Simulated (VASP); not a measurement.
# Mo(100): what the settings do to the work function

Aim: find which settings matter for a slab model of Mo(100), and what they cost.

Program: VASP 6.6.1. Level of theory: PBE; plane waves and PAW (Mo), in the first sound run; inputs show where later runs differ. Results are calculated unless marked as measured.

This is a report of a sequence of runs, with most program output left out.

## 1. The starting structure

The cell holds 7 atoms: 7 Mo. Its edges and angles: a = 3.150 Å, b = 3.150 Å, c = 27.450 Å, α = 90.0°, β = 90.0°, γ = 90.0°. Vacuum lies along c.

Structure file:

```xyz
7
Lattice="3.1500 0.0000 0.0000 0.0000 3.1500 0.0000 0.0000 0.0000 27.4500" Properties=species:S:1:pos:R:3
Mo    0.0000    0.0000    9.0000
Mo    1.5750    1.5750   10.5750
Mo    0.0000    0.0000   12.1500
Mo    1.5750    1.5750   13.7250
Mo    0.0000    0.0000   15.3000
Mo    1.5750    1.5750   16.8750
Mo    0.0000    0.0000   18.4500
```

## 2. The base run

The base run sets the number that all others are held against.

The input, INCAR:

```
SYSTEM = Mo
PREC = Normal
ENCUT = 350
EDIFF = 1E-06
NELM = 120
ISMEAR = 1
SIGMA = 0.1
LREAL = .FALSE.
ALGO = Normal
GGA = PE
NBANDS = 28
LORBIT = 11
LWAVE = .FALSE.
LCHARG = .FALSE.
KPAR = 4
IDIPOL = 3
LDIPOL = .TRUE.
DIPOL = 0.5 0.5 0.5
LVHAR = .TRUE.
LVACPOTAV = .TRUE.
NEDOS = 1500
```

The input, POSCAR:

```
Mo
1.0
    3.1500000000      0.0000000000      0.0000000000
    0.0000000000      3.1500000000      0.0000000000
    0.0000000000      0.0000000000     27.4500000000
Mo
7
Direct
    0.0000000000      0.0000000000      0.3278688525
    0.5000000000      0.5000000000      0.3852459016
    0.0000000000      0.0000000000      0.4426229508
    0.5000000000      0.5000000000      0.5000000000
    0.0000000000      0.0000000000      0.5573770492
    0.5000000000      0.5000000000      0.6147540984
    0.0000000000      0.0000000000      0.6721311475
```

The input, KPOINTS:

```
Automatic mesh
0
Gamma
8 8 1
0 0 0
```

Potentials, in the order of the species: Mo (PBE family, release 64).

Launch:

```
> mpirun -np 4 vasp_std
```

The job ended after 24 s (4 MPI ranks of AMD EPYC 7R43, shared host; peak memory 0.63 GiB).

The data set Mo keeps the semicore shell frozen, which is cheaper and a little less accurate.

Numbers from this step:

| Quantity | Value |
| --- | --- |
| electronic cycles | 26 |
| electrons | 42 |
| free energy (TOTEN) | -72.2827 eV |
| energy at zero smearing | -72.2833 eV |
| Fermi energy | 0.382 eV |
| metallic | yes |
| dipole moment | 0, 0, 0 e·Å |
| vacuum levels | 4.329, 4.329 eV |
| work functions of the upper and lower face | 3.947, 3.947 eV |
| highest filled level below the vacuum | 3.947 eV |

The planar average of the electrostatic potential oscillates, so the rows of the table below give means over windows of 1.53 Å about each position, cut where the curve ends. Its maxima inside the range that stand out by 2 % of the span (Å: eV): 9.8: -5.72, 11.3: -6.30, 13.0: -6.20, 14.5: -6.20, 16.1: -6.30, 17.6: -5.72. Its minima: 9.0: -6.67, 10.6: -7.27, 12.2: -7.40, 13.7: -7.26, 15.2: -7.40, 16.9: -7.27, 18.4: -6.67.

Zero at the Fermi level. Planar average of the electrostatic potential against height; means over each step:

| height (Å) | planar average of the electrostatic potential (eV) |
| --- | --- |
| 0.77 | 3.95 |
| 2.29 | 3.95 |
| 3.82 | 3.95 |
| 5.35 | 3.93 |
| 6.88 | 3.42 |
| 8.41 | -3.03 |
| 9.95 | -6.35 |
| 11.47 | -6.78 |
| 13.00 | -6.69 |
| 14.53 | -6.70 |
| 16.06 | -6.77 |
| 17.59 | -6.31 |
| 19.12 | -2.51 |
| 20.65 | 3.52 |
| 22.18 | 3.94 |
| 23.71 | 3.95 |
| 25.24 | 3.95 |
| 26.77 | 3.95 |

Density of states in the PAW spheres, an atom over height of the layer and energy from the Fermi level.

Ten even steps from '0' (0.00 states/eV) to '9' (2.09 states/eV), each cell a mean:
```
4232324
8121218
9313139
5213125
5444445
4465644
6655566
4544454
4756574
5887885
3443443
1576751
1454541
0355530
0011100
0000000
0000000
0000000
0000000
0000000
0000000
0000000
```
Columns: height of the layer (Å) from 9 to 18.4; rows upwards: energy from the Fermi level (eV) from -7.9 to 0.5.

Force by atom:

| atom | x (eV/Å) | y (eV/Å) | z (eV/Å) | size |
| --- | --- | --- | --- | --- |
| Mo1 | 0.00 | 0.00 | 1.62 | 1.62 |
| Mo2 | 0.00 | 0.00 | -1.37 | 1.37 |
| Mo3 | 0.00 | 0.00 | -0.21 | 0.21 |
| Mo4 | 0.00 | 0.00 | 0.00 | 0.00 |
| Mo5 | 0.00 | 0.00 | 0.21 | 0.21 |
| Mo6 | 0.00 | 0.00 | 1.37 | 1.37 |
| Mo7 | 0.00 | 0.00 | -1.62 | 1.62 |

The highest filled level lies 3.95 eV below the vacuum at the upper face.

The map of layer states is cut here 0.5 eV above the Fermi level, so it leaves out the states above that.

## 3. Another mesh, mesh points along a 3, k-mesh 3×3×1

The mesh decides how well the Fermi level or the band edge is found.

Edit INCAR of step 2 so:

```diff
@@ -14,3 +14,3 @@
 LCHARG = .FALSE.
-KPAR = 4
+NCORE = 4
 IDIPOL = 3
@@ -20,2 +20 @@
 LVACPOTAV = .TRUE.
-NEDOS = 1500
```

POSCAR is that of step 2.

The input, KPOINTS:

```
Automatic mesh
0
Gamma
3 3 1
0 0 0
```

Launch:

```
> mpirun -np 4 vasp_std
```

It took 6.4 s on 4 MPI ranks; peak memory 0.31 GiB; 23 s of CPU time.

Numbers from this step:

* electronic cycles: 27
* free energy (TOTEN): -71.3378 eV
* energy at zero smearing: -71.3274 eV
* Fermi energy: 0.1559 eV
* vacuum levels: 4.696, 4.696 eV
* work functions of the upper and lower face: 4.540, 4.540 eV
* highest filled level below the vacuum: 4.540 eV

Force by atom:

| atom | x (eV/Å) | y (eV/Å) | z (eV/Å) | size |
| --- | --- | --- | --- | --- |
| Mo1 | 0.00 | 0.00 | 1.78 | 1.78 |
| Mo2 | 0.00 | 0.00 | -1.37 | 1.37 |
| Mo3 | 0.00 | 0.00 | -0.04 | 0.04 |
| Mo4 | 0.00 | 0.00 | 0.00 | 0.00 |
| Mo5 | 0.00 | 0.00 | 0.04 | 0.04 |
| Mo6 | 0.00 | 0.00 | 1.37 | 1.37 |
| Mo7 | 0.00 | 0.00 | -1.78 | 1.78 |

Against the base run its depth below the vacuum changes by +0.59 eV and the energy by +136.6 meV an atom.

## 4. Another mesh, mesh points along a 5, k-mesh 5×5×1

Edit INCAR of step 3 so:

```diff
@@ -14,3 +14,4 @@
 LCHARG = .FALSE.
-NCORE = 4
+KPAR = 2
+NCORE = 2
 IDIPOL = 3
```

POSCAR is that of step 3.

The input, KPOINTS:

```
Automatic mesh
0
Gamma
5 5 1
0 0 0
```

Launch:

```
> mpirun -np 4 vasp_std
```

Wall time 11 s (4 MPI ranks); peak memory 0.47 GiB.

Against the base run its depth below the vacuum changes by +0.02 eV and the energy by -6.7 meV an atom.

## 5. Another mesh, mesh points along a 12, k-mesh 12×12×1

Edit INCAR of step 4 so:

```diff
@@ -14,4 +14,3 @@
 LCHARG = .FALSE.
-KPAR = 2
-NCORE = 2
+KPAR = 4
 IDIPOL = 3
```

POSCAR is that of step 4.

The input, KPOINTS:

```
Automatic mesh
0
Gamma
12 12 1
0 0 0
```

Launch:

```
> mpirun -np 4 vasp_std
```

Run time: 42 s. Hardware: 4 MPI ranks; peak memory 0.76 GiB; 2.7 min of CPU time.

Against the base run its depth below the vacuum changes by +0.00 eV and the energy by +1.3 meV an atom.

## 6. Comparing the runs

Times are for 4 MPI ranks of AMD EPYC 7R43, shared host. The runs compared:

| no. | mesh points along a | highest filled level below the vacuum (eV) | energy at zero smearing less the lowest (eV) | time | memory (GiB) |
| --- | --- | --- | --- | --- | --- |
| 1 | 3 | 4.540 | 1.003 | 6.4 s | 0.31 |
| 2 | 5 | 3.964 | 0 | 11 s | 0.47 |
| 3 | 12 | 3.948 | 0.05602 | 42 s | 0.76 |

## 7. Another vacuum, vacuum width 5

Too little vacuum lets the faces of neighbouring images overlap, and too much only costs plane waves.

INCAR is that of step 5.

The input, POSCAR:

```
Mo
1.0
    3.1500000000      0.0000000000      0.0000000000
    0.0000000000      3.1500000000      0.0000000000
    0.0000000000      0.0000000000     14.4500000000
Mo
7
Direct
    0.0000000000      0.0000000000      0.1730103806
    0.5000000000      0.5000000000      0.2820069204
    0.0000000000      0.0000000000      0.3910034602
    0.5000000000      0.5000000000      0.5000000000
    0.0000000000      0.0000000000      0.6089965398
    0.5000000000      0.5000000000      0.7179930796
    0.0000000000      0.0000000000      0.8269896194
```

The input, KPOINTS:

```
Automatic mesh
0
Gamma
8 8 1
0 0 0
```

Launch:

```
> mpirun -np 4 vasp_std
```

Wall time 12 s (4 MPI ranks); peak memory 0.49 GiB.

Numbers from this step:

```yaml
electronic_cycles: 22
free_energy_toten: -72.4896 eV
energy_at_zero_smearing: -72.4892 eV
fermi_energy: 4.209 eV
```

Force by atom:

| atom | x (eV/Å) | y (eV/Å) | z (eV/Å) | size |
| --- | --- | --- | --- | --- |
| Mo1 | 0.00 | 0.00 | 1.34 | 1.34 |
| Mo2 | 0.00 | 0.00 | -1.29 | 1.29 |
| Mo3 | 0.00 | 0.00 | -0.20 | 0.20 |
| Mo4 | 0.00 | 0.00 | 0.00 | 0.00 |
| Mo5 | 0.00 | 0.00 | 0.20 | 0.20 |
| Mo6 | 0.00 | 0.00 | 1.29 | 1.29 |
| Mo7 | 0.00 | 0.00 | -1.34 | 1.34 |

The program found no flat vacuum in this gap and printed no vacuum level, so no level below the vacuum can be given.

## 8. Another vacuum, vacuum width 8

INCAR is that of step 7.

The input, POSCAR:

```
Mo
1.0
    3.1500000000      0.0000000000      0.0000000000
    0.0000000000      3.1500000000      0.0000000000
    0.0000000000      0.0000000000     17.4500000000
Mo
7
Direct
    0.0000000000      0.0000000000      0.2292263610
    0.5000000000      0.5000000000      0.3194842407
    0.0000000000      0.0000000000      0.4097421203
    0.5000000000      0.5000000000      0.5000000000
    0.0000000000      0.0000000000      0.5902578797
    0.5000000000      0.5000000000      0.6805157593
    0.0000000000      0.0000000000      0.7707736390
```

KPOINTS is that of step 7.

Launch:

```
> mpirun -np 4 vasp_std
```

Run time: 18 s. Hardware: 4 MPI ranks; peak memory 0.5 GiB.

The program found no flat vacuum in this gap and printed no vacuum level, so no level below the vacuum can be given.

## 9. Another vacuum, vacuum width 24

INCAR is that of step 8.

The input, POSCAR:

```
Mo
1.0
    3.1500000000      0.0000000000      0.0000000000
    0.0000000000      3.1500000000      0.0000000000
    0.0000000000      0.0000000000     33.4500000000
Mo
7
Direct
    0.0000000000      0.0000000000      0.3587443946
    0.5000000000      0.5000000000      0.4058295964
    0.0000000000      0.0000000000      0.4529147982
    0.5000000000      0.5000000000      0.5000000000
    0.0000000000      0.0000000000      0.5470852018
    0.5000000000      0.5000000000      0.5941704036
    0.0000000000      0.0000000000      0.6412556054
```

KPOINTS is that of step 8.

Launch:

```
> mpirun -np 4 vasp_std
```

Wall time 33 s (4 MPI ranks); peak memory 0.77 GiB; 2.1 min of CPU time.

Against the base run its depth below the vacuum changes by +0.00 eV and the energy by -0.0 meV an atom.

## 10. Side by side

Times are for 4 MPI ranks of AMD EPYC 7R43, shared host. The runs compared:

| no. | vacuum width | electronic cycles | free energy (TOTEN) less the lowest (eV) | pressure (GPa) | eigenvalues first band | time | memory (GiB) |
| --- | --- | --- | --- | --- | --- | --- | --- |
| 1 | 5 | 22 | 0 | -8.778 | 12 | 12 s | 0.49 |
| 2 | 8 | 32 | 0.1992 | -6.910 | 12 | 18 s | 0.5 |
| 3 | 24 | 31 | 0.2067 | -3.593 | 13 | 33 s | 0.77 |

## 11. A lower cutoff, ENCUT 210

A lower cutoff is cheaper, and the test is whether a potential difference survives it better than the total energy.

Edit INCAR of step 9 so:

```diff
@@ -2,3 +2,3 @@
 PREC = Normal
-ENCUT = 350
+ENCUT = 210
 EDIFF = 1E-06
```

The input, POSCAR:

```
Mo
1.0
    3.1500000000      0.0000000000      0.0000000000
    0.0000000000      3.1500000000      0.0000000000
    0.0000000000      0.0000000000     27.4500000000
Mo
7
Direct
    0.0000000000      0.0000000000      0.3278688525
    0.5000000000      0.5000000000      0.3852459016
    0.0000000000      0.0000000000      0.4426229508
    0.5000000000      0.5000000000      0.5000000000
    0.0000000000      0.0000000000      0.5573770492
    0.5000000000      0.5000000000      0.6147540984
    0.0000000000      0.0000000000      0.6721311475
```

KPOINTS is that of step 9.

Launch:

```
> mpirun -np 4 vasp_std
```

The job ended after 14 s (4 MPI ranks; peak memory 0.45 GiB).

Numbers from this step:

* electronic cycles: 29
* free energy (TOTEN): -72.2516 eV
* energy at zero smearing: -72.2523 eV
* Fermi energy: 0.3808 eV
* vacuum levels: 4.318, 4.318 eV
* work functions of the upper and lower face: 3.937, 3.937 eV
* highest filled level below the vacuum: 3.937 eV

Against the base run its depth below the vacuum changes by -0.01 eV and the energy by +4.4 meV an atom.

## 12. A lower cutoff, ENCUT 280

Edit INCAR of step 11 so:

```diff
@@ -2,3 +2,3 @@
 PREC = Normal
-ENCUT = 210
+ENCUT = 280
 EDIFF = 1E-06
```

POSCAR is that of step 11.

KPOINTS is that of step 11.

Launch:

```
> mpirun -np 4 vasp_std
```

Elapsed: 21 s, on 4 MPI ranks; peak memory 0.57 GiB.

This step gave:

```
electronic cycles                          : 31
free energy (TOTEN)                        : -72.2581 eV
energy at zero smearing                    : -72.2587 eV
Fermi energy                               : 0.3821 eV
vacuum levels                              : 4.327, 4.327 eV
work functions of the upper and lower face : 3.945, 3.945 eV
highest filled level below the vacuum      : 3.945 eV
```

Against the base run its depth below the vacuum changes by -0.00 eV and the energy by +3.5 meV an atom.

## 13. Another smearing width, SIGMA 0.02

The width trades sharpness at the Fermi level against the mesh needed.

Edit INCAR of step 12 so:

```diff
@@ -2,3 +2,3 @@
 PREC = Normal
-ENCUT = 280
+ENCUT = 350
 EDIFF = 1E-06
@@ -6,3 +6,3 @@
 ISMEAR = 1
-SIGMA = 0.1
+SIGMA = 0.02
 LREAL = .FALSE.
```

POSCAR is that of step 12.

KPOINTS is that of step 12.

Launch:

```
> mpirun -np 4 vasp_std
```

Run time: 27 s. Hardware: 4 MPI ranks; peak memory 0.66 GiB; 1.7 min of CPU time.

This step gave:

```yaml
electronic_cycles: 30
free_energy_toten: -72.2842 eV
energy_at_zero_smearing: -72.2841 eV
fermi_energy: 0.3851 eV
vacuum_levels: 4.322, 4.322 eV
work_functions_of_the_upper_and_lower_face: 3.937, 3.937 eV
highest_filled_level_below_the_vacuum: 3.937 eV
```

Against the base run its depth below the vacuum changes by -0.01 eV and the energy by -0.1 meV an atom.

## 14. Another smearing width, SIGMA 0.4

Edit INCAR of step 13 so:

```diff
@@ -6,3 +6,3 @@
 ISMEAR = 1
-SIGMA = 0.02
+SIGMA = 0.4
 LREAL = .FALSE.
```

POSCAR is that of step 13.

KPOINTS is that of step 13.

Launch:

```
> mpirun -np 4 vasp_std
```

The job ended after 26 s (4 MPI ranks; peak memory 0.65 GiB; 1.7 min of CPU time).

This step gave:

```yaml
free_energy_toten: -72.2773 eV
energy_at_zero_smearing: -72.2839 eV
fermi_energy: 0.3903 eV
vacuum_levels: 4.366, 4.366 eV
work_functions_of_the_upper_and_lower_face: 3.976, 3.976 eV
highest_filled_level_below_the_vacuum: 3.976 eV
```

Against the base run its depth below the vacuum changes by +0.03 eV and the energy by -0.1 meV an atom.

## 15. Another level, functional LDA, disp none

This step: LDA; plane waves and PAW (Mo) (VASP 6.6.1).

Beside the numerical settings stands the choice of exchange and correlation.

Edit INCAR of step 14 so:

```diff
@@ -6,6 +6,6 @@
 ISMEAR = 1
-SIGMA = 0.4
+SIGMA = 0.1
 LREAL = .FALSE.
 ALGO = Normal
-GGA = PE
+GGA = CA
 NBANDS = 28
```

POSCAR is that of step 14.

KPOINTS is that of step 14.

Launch:

```
> mpirun -np 4 vasp_std
```

The job ended after 28 s (4 MPI ranks; peak memory 0.56 GiB; 1.8 min of CPU time).

The PAW data sets were made with PBE, though LDA sets exist; this is a small mismatch.

Numbers from this step:

```yaml
electronic_cycles: 31
free_energy_toten: -80.3193 eV
energy_at_zero_smearing: -80.3197 eV
fermi_energy: 0.084 eV
vacuum_levels: 4.376, 4.376 eV
work_functions_of_the_upper_and_lower_face: 4.292, 4.292 eV
highest_filled_level_below_the_vacuum: 4.292 eV
```

Force by atom:

| atom | x (eV/Å) | y (eV/Å) | z (eV/Å) | size |
| --- | --- | --- | --- | --- |
| Mo1 | 0.00 | 0.00 | 2.27 | 2.27 |
| Mo2 | 0.00 | 0.00 | -1.33 | 1.33 |
| Mo3 | 0.00 | 0.00 | -0.22 | 0.22 |
| Mo4 | 0.00 | 0.00 | 0.00 | 0.00 |
| Mo5 | 0.00 | 0.00 | 0.22 | 0.22 |
| Mo6 | 0.00 | 0.00 | 1.33 | 1.33 |
| Mo7 | 0.00 | 0.00 | -2.27 | 2.27 |

Against the base run its depth below the vacuum changes by +0.35 eV.

## 16. Another level, functional PBEsol, disp none

This step: PBEsol; plane waves and PAW (Mo) (VASP 6.6.1).

Edit INCAR of step 15 so:

```diff
@@ -9,3 +9,3 @@
 ALGO = Normal
-GGA = CA
+GGA = PS
 NBANDS = 28
```

POSCAR is that of step 15.

KPOINTS is that of step 15.

Launch:

```
> mpirun -np 4 vasp_std
```

Wall time 27 s (4 MPI ranks); peak memory 0.62 GiB; 1.7 min of CPU time.

The PAW data sets were made with PBE, which is usual practice but a small mismatch for other functionals.

Against the base run its depth below the vacuum changes by +0.10 eV.

## 17. Another level, functional RPBE, disp none

This step: RPBE; plane waves and PAW (Mo) (VASP 6.6.1).

Edit INCAR of step 16 so:

```diff
@@ -9,3 +9,3 @@
 ALGO = Normal
-GGA = PS
+GGA = RP
 NBANDS = 28
```

POSCAR is that of step 16.

KPOINTS is that of step 16.

Launch:

```
> mpirun -np 4 vasp_std
```

Run time: 41 s. Hardware: 4 MPI ranks; peak memory 0.67 GiB; 2.7 min of CPU time.

Against the base run its depth below the vacuum changes by -0.19 eV.

[end of part 1 of 2]

[Lines on the potential files, build, host, timing and source positions are cut from VASP's logs without a mark.]

[Logs are printed without paths, hosts, clocks, repeated set-up lines and the standing remarks that a program may print on its own settings, such as how far it seeks lower states.]

[Hosts, paths, dates, database ids (printed as entryN), source tags and the programs' standing remarks are cut or masked in the printed files.]

[Runs that stopped without an error message from VASP are left out.]

[In band tables of VASP the shares of atoms and orbitals are scaled to a sum of 1 inside the atoms' spheres.]
